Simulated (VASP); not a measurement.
Method: PBEsol GGA, VASP's PBE PAW potentials (set 64) (plane waves; VASP).

Input for VASP

**INCAR**
```
SYSTEM  =  AlN
PREC  =  Accurate; ENCUT  =  520; LREAL  =  F
LASPH  =  T
EDIFF  =  1E-7; NELM  =  100; ALGO  =  Normal
ISMEAR  =  0; SIGMA  =  0.01
GGA  =  PS
ISIF  =  2
LWAVE  =  F; LCHARG  =  F
DIPOL  =  0.123 0.137 0.151
LCALCPOL  =  T
```

### KPOINTS
```
K-points
0
G
  9 9 5
```

POSCAR:
```
AlN
1.0
  1.5566497979  -2.6961965337   0.0000000000
  1.5566497979   2.6961965337   0.0000000000
  0.0000000000   0.0000000000   4.9837267432
Al N
2 2
Cartesian
  1.5566497979  -0.8987339754   2.4919841143
  1.5566497979   0.8987339754   0.0001207427
  1.5566497979  -0.8987339754   4.3955262448
  1.5566497979   0.8987339754   1.9036628732
```

POTCAR, in this order: Al N (PBE.64 set). Program: vasp_std.

Output of the run:

### OUTCAR
```
 ion  position               nearest neighbor table
   1  0.667  0.333  0.500-   4 1.89   4 1.89   4 1.89   3 1.90   2 3.07   2 3.07   2 3.07   2 3.07
                             2 3.07   2 3.07
   2  0.333  0.667  0.000-   3 1.89   3 1.89   3 1.89   4 1.90   1 3.07   1 3.07   1 3.07   1 3.07
                             1 3.07   1 3.07
   3  0.667  0.333  0.882-   2 1.89   2 1.89   2 1.89   1 1.90
   4  0.333  0.667  0.382-   1 1.89   1 1.89   1 1.89   2 1.90
  LATTYP: Found a hexagonal cell.
 ALAT       =     3.1132995907
 C/A-ratio  =     1.6007861107
 Subroutine PRICEL returns:
 Original cell was already a primitive cell.
 Subroutine GETGRP returns: Found 12 space group operations
The static configuration has the point symmetry C_3v.
 The point group associated with its full space group is C_6v.
The dynamic configuration has the point symmetry C_3v.
 Subroutine INISYM returns: Found 12 space group operations
 Subroutine IBZKPT returns following result:
 Found     36 irreducible k-points:

 Following reciprocal coordinates:
            Coordinates               Weight
  0.000000  0.000000  0.000000      1.000000
  0.111111 -0.000000  0.000000      6.000000
  0.222222 -0.000000  0.000000      6.000000
...
```

### OSZICAR
```
       N       E                     dE             d eps       ncg     rms          rms(c)
DAV:   1     0.510590686139E+02    0.51059E+02   -0.76538E+03   864   0.120E+03
DAV:   2    -0.318405829841E+02   -0.82900E+02   -0.77041E+02  1308   0.223E+02
DAV:   3    -0.357283646899E+02   -0.38878E+01   -0.38719E+01  1120   0.516E+01
DAV:   4    -0.357590113294E+02   -0.30647E-01   -0.30641E-01   968   0.545E+00
DAV:   5    -0.357594455419E+02   -0.43421E-03   -0.43417E-03  1112   0.662E-01    0.117E+01
DAV:   6    -0.313744315300E+02    0.43850E+01   -0.15400E+01  1032   0.298E+01    0.427E+00
DAV:   7    -0.313478519626E+02    0.26580E-01   -0.58009E-01   948   0.598E+00    0.284E+00
DAV:   8    -0.313165876237E+02    0.31264E-01   -0.77907E-02   992   0.287E+00    0.451E-01
DAV:   9    -0.313121543590E+02    0.44333E-02   -0.17553E-02  1092   0.986E-01    0.237E-01
DAV:  10    -0.313124464472E+02   -0.29209E-03   -0.11745E-03  1004   0.270E-01    0.143E-01
DAV:  11    -0.313123907175E+02    0.55730E-04   -0.13356E-04  1036   0.942E-02    0.298E-02
DAV:  12    -0.313123902264E+02    0.49110E-06   -0.26100E-06   992   0.173E-02    0.507E-03
DAV:  13    -0.313123896438E+02    0.58254E-06   -0.36667E-06  1040   0.145E-02    0.356E-03
DAV:  14    -0.313123896278E+02    0.15987E-07   -0.13791E-07   544   0.355E-03
   1 F= -.31312390E+02 E0= -.31312390E+02  d E =-.120482E-17
```

**OUTCAR**
```
------------------------ aborting loop because EDIFF is reached ----------------------------------------
  FORCE on cell =-STRESS in cart. coord.  units (eV):
  Direction    XX          YY          ZZ          XY          YZ          ZX
  --------------------------------------------------------------------------------------
  Total        0.0144579      0.0144579      0.0019746      0.0000000     -0.0000000      0.0000000
  in kB        0.5537186      0.5537186      0.0756236      0.0000000     -0.0000000      0.0000000
  external PRESSURE =       0.3943536 kB  Pullay stress =       0.0000000 kB
  volume of cell :       41.83
      direct lattice vectors                 reciprocal lattice vectors
     1.556649798 -2.696196534  0.000000000     0.321202624 -0.185446422  0.000000000
     1.556649798  2.696196534  0.000000000     0.321202624  0.185446422  0.000000000
     0.000000000  0.000000000  4.983726743     0.000000000  0.000000000  0.200653056
 POSITION                                       TOTAL-FORCE (eV/Angst)
 -----------------------------------------------------------------------------------
      1.55665     -0.89873      2.49198        -0.000000     -0.000000     -0.000199
      1.55665      0.89873      0.00012        -0.000000     -0.000000     -0.000199
      1.55665     -0.89873      4.39553        -0.000000      0.000000      0.000199
      1.55665      0.89873      1.90366         0.000000     -0.000000      0.000199
 -----------------------------------------------------------------------------------
    total drift:                                0.000000      0.000985      0.000491
  FREE ENERGIE OF THE ION-ELECTRON SYSTEM (eV)
  ---------------------------------------------------
  free  energy   TOTEN  =       -31.3123896278 eV

  energy  without entropy=      -31.3123896278  energy(sigma->0) =      -31.31238963

            Ionic dipole moment: p[ion]=(    -6.47566    -0.60395     2.01294 ) |e| Angst

 Total electronic dipole moment: p[elc]=(    -0.00000     0.00001    -0.59524 ) |e| Angst
```
(Selected blocks of OUTCAR.)

OUTCAR:
```
 val. band max:        6.0520683905   @ k =   0.0000   0.0000   0.0000

 cond. band min:      10.1667330716   @ k =   0.0000   0.0000   0.0000


 Fermi energy:         6.1069125117

 k-point     1 :       0.0000    0.0000    0.0000
  band No.  band energies     occupation
      1      -9.1099      2.00000
      2      -6.9302      2.00000
      3       0.0013      2.00000
      4       5.1759      2.00000
      5       5.1759      2.00000
      6       5.8296      2.00000
      7       5.8296      2.00000
      8       6.0521      2.00000
      9      10.1667      0.00000
     10      12.6037      0.00000
     11      16.5458      0.00000
     12      17.0752      0.00000

 k-point     2 :       0.1111   -0.0000    0.0000
  band No.  band energies     occupation
      1      -8.9518      2.00000
      2      -6.8412      2.00000
      3       0.1891      2.00000
      4       4.4640      2.00000
      5       4.9763      2.00000
      6       5.1452      2.00000
      7       5.8025      2.00000
      8       5.9806      2.00000
      9      10.8567      0.00000
     10      13.2134      0.00000
     11      15.8845      0.00000
     12      16.1395      0.00000

 k-point     3 :       0.2222   -0.0000    0.0000
  band No.  band energies     occupation
      1      -8.5026      2.00000
      2      -6.6181      2.00000
      3       0.7345      2.00000
      4       2.9505      2.00000
      5       3.8840      2.00000
      6       4.5668      2.00000
      7       5.6726      2.00000
      8       5.7159      2.00000
      9      11.9605      0.00000
     10      13.7057      0.00000
     11      14.3048      0.00000
     12      15.7786      0.00000

 k-point     4 :       0.3333   -0.0000    0.0000
  band No.  band energies     occupation
      1      -7.8536      2.00000
      2      -6.4025      2.00000
      3       1.5052      2.00000
      4       1.5762      2.00000
      5       2.6995      2.00000
      6       4.1864      2.00000
...
```

The compound is AlN in the wurtzite structure. It was relaxed first.
